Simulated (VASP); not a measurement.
Data:

```xyz
64
Lattice="10.9371 0.0000 0.0000 0.0000 10.9371 0.0000 0.0000 0.0000 10.9371" Properties=species:S:1:pos:R:3 pbc="T T T"
Si     5.4685     0.0000     0.0000
Si     6.8357     1.3671     1.3671
Si     8.2028     2.7343     0.0000
Si     9.5699     4.1014     1.3671
Si     8.2028     0.0000     2.7343
Si     9.5699     1.3671     4.1014
Si     0.0000     0.0000     0.0000
Si     1.3671     1.3671     1.3671
Si     2.7343     2.7343     0.0000
Si     4.1014     4.1014     1.3671
Si     5.4685     5.4685     0.0000
Si     6.8357     6.8357     1.3671
Si     8.2028     8.2028     0.0000
Si     9.5699     9.5699     1.3671
Si     2.7343     0.0000     2.7343
Si     4.1014     1.3671     4.1014
Si     5.4685     2.7343     2.7343
Si     6.8404     4.1485     4.1414
Si     8.2028     5.4685     2.7343
Si     9.5699     6.8357     4.1014
Si     5.4685     0.0000     5.4685
Si     6.8357     1.3671     6.8357
Si     8.2028     2.7343     5.4685
Si     9.5699     4.1014     6.8357
Si     8.2028     0.0000     8.2028
Si     9.5699     1.3671     9.5699
Si     0.0000     5.4685     0.0000
Si     1.3671     6.8357     1.3671
Si     2.7343     8.2028     0.0000
Si     4.1014     9.5699     1.3671
Si     0.0000     2.7343     2.7343
Si     1.3671     4.1014     4.1014
Si     2.7343     5.4685     2.7343
Si     4.1121     6.8549     4.1055
Si     5.4685     8.2028     2.7343
Si     6.8357     9.5699     4.1014
Si     0.0000     0.0000     5.4685
Si     1.3671     1.3671     6.8357
Si     2.7343     2.7343     5.4685
Si     4.1136     4.1486     6.8524
Si     6.8117     6.7944     6.8532
Si     8.2028     8.2028     5.4685
Si     9.5699     9.5699     6.8357
Si     2.7343     0.0000     8.2028
Si     4.1014     1.3671     9.5699
Si     5.4685     2.7343     8.2028
Si     6.8357     4.1014     9.5699
Si     8.2028     5.4685     8.2028
Si     9.5699     6.8357     9.5699
Si     0.0000     8.2028     2.7343
Si     1.3671     9.5699     4.1014
Si     0.0000     5.4685     5.4685
Si     1.3671     6.8357     6.8357
Si     2.7343     8.2028     5.4685
Si     4.1014     9.5699     6.8357
Si     0.0000     2.7343     8.2028
Si     1.3671     4.1014     9.5699
Si     2.7343     5.4685     8.2028
Si     4.1014     6.8357     9.5699
Si     5.4685     8.2028     8.2028
Si     6.8357     9.5699     9.5699
Si     0.0000     8.2028     8.2028
Si     1.3671     9.5699     9.5699
Ti     5.4632     5.4408     5.5074
```
Cell charge -1.

Calculation: PBE GGA, VASP's PBE PAW potentials (set 64) (plane waves; VASP). Numerical set-up: PREC = Normal, LREAL = Auto, ISYM = 0, NELECT = 257.0, EDIFF = 1E-5, 400 eV cut-off, 1×1×1 Γ-centred mesh, Gaussian smearing of 0.050 eV, potentials Si Ti. Starting moments (MAGMOM): 64*0.0156. The cell's moment is fixed (NUPDOWN = 1).

The cell is charged, with a uniform compensating background. The supercell is sampled at Γ alone, which is coarse: total energies, pressure and levels can be off, energies of defects by several tenths of an eV.

Question: The ions are relaxed. Which structure does the run end with?

Answer: 
```xyz
64
Lattice="10.9371 0.0000 0.0000 0.0000 10.9371 0.0000 0.0000 0.0000 10.9371" Properties=species:S:1:pos:R:3 pbc="T T T"
Si     5.4692     0.0020     0.0026
Si     6.8275     1.3574     1.3600
Si     8.2007     2.7350     0.0037
Si     9.5818     4.1077     1.3567
Si     8.2007     0.0011     2.7376
Si     9.5828     1.3555     4.1080
Si    10.9371    10.9369    10.9367
Si     1.3674     1.3677     1.3670
Si     2.7383     2.7373     0.0001
Si     4.1073     4.1058     1.3676
Si     5.4680     5.4679     0.0013
Si     6.8315     6.8323     1.3642
Si     8.2002     8.2005    10.9350
Si     9.5698     9.5697     1.3669
Si     2.7378     0.0014     2.7381
Si     4.1077     1.3685     4.1070
Si     5.4670     2.7246     2.7247
Si     6.9107     4.0375     4.0366
Si     8.2200     5.4774     2.7188
Si     9.5725     6.8337     4.1074
Si     5.4684     0.0003     5.4681
Si     6.8310     1.3653     6.8307
Si     8.2195     2.7186     5.4753
Si     9.5744     4.1039     6.8320
Si     8.2000    10.9360     8.1999
Si     9.5701     1.3674     9.5698
Si    10.9363     5.4690     0.0038
Si     1.3560     6.8277     1.3582
Si     2.7356     8.2016     0.0042
Si     4.1081     9.5844     1.3563
Si     0.0001     2.7374     2.7373
Si     1.3667     4.1065     4.1066
Si     2.7215     5.4642     2.7213
Si     4.0324     6.9124     4.0302
Si     5.4762     8.2214     2.7176
Si     6.8327     9.5717     4.1080
Si    10.9358    10.9362     5.4689
Si     1.3556     1.3551     6.8271
Si     2.7206     2.7213     5.4655
Si     4.0202     4.0281     6.9227
Si     6.9057     6.9033     6.9154
Si     8.2137     8.2133     5.4667
Si     9.5783     9.5803     6.8273
Si     2.7369     0.0020     8.2006
Si     4.1091     1.3551     9.5834
Si     5.4754     2.7182     8.2204
Si     6.8323     4.1035     9.5759
Si     8.2210     5.4588     8.2224
Si     9.5836     6.8290     9.5834
Si     0.0021     8.2012     2.7376
Si     1.3558     9.5839     4.1088
Si    10.9370     5.4683     5.4679
Si     1.3625     6.8340     6.8300
Si     2.7185     8.2200     5.4747
Si     4.1057     9.5730     6.8318
Si     0.0030     2.7360     8.2007
Si     1.3530     4.1084     9.5862
Si     2.7125     5.4806     8.2256
Si     4.1054     6.8348     9.5768
Si     5.4618     8.2195     8.2206
Si     6.8285     9.5840     9.5834
Si    10.9344     8.2016     8.1996
Si     1.3672     9.5700     9.5698
Ti     5.4590     5.4664     5.4769
```
Cell charge -1. The cell ends with 1.00 μB, on the first 30 sites 0.00 0.00 0.00 0.00 0.00 0.00 0.00 0.00 0.00 0.00 0.00 0.00 0.00 0.00 0.00 0.00 0.00 -0.01 0.00 0.00 0.00 0.00 0.00 0.00 0.00 0.00 0.00 0.00 0.00 0.00 μB.

Question: How much energy does the relaxation gain?

Answer: The energy (σ→0) changes by -9.8 meV/atom, in 8 ionic steps.

```
step  E(σ→0) (eV)  max force (eV/Å)  pressure (GPa)  volume (Å³)
----  -----------  ----------------  --------------  -----------
1       -335.1229             2.539            2.52      1308.29
2       -335.6529             0.778            2.34      1308.29
3       -335.6818             0.631            2.31      1308.29
4       -335.7379             0.163            2.29      1308.29
5       -335.7413             0.131            2.28      1308.29
6       -335.7489             0.057            2.27      1308.29
7       -335.7501             0.043            2.26      1308.29
8       -335.7517             0.028            2.27      1308.29
```

The cell is a supercell with a defect, built from Si (diamond): Ti_Si, charge -1.
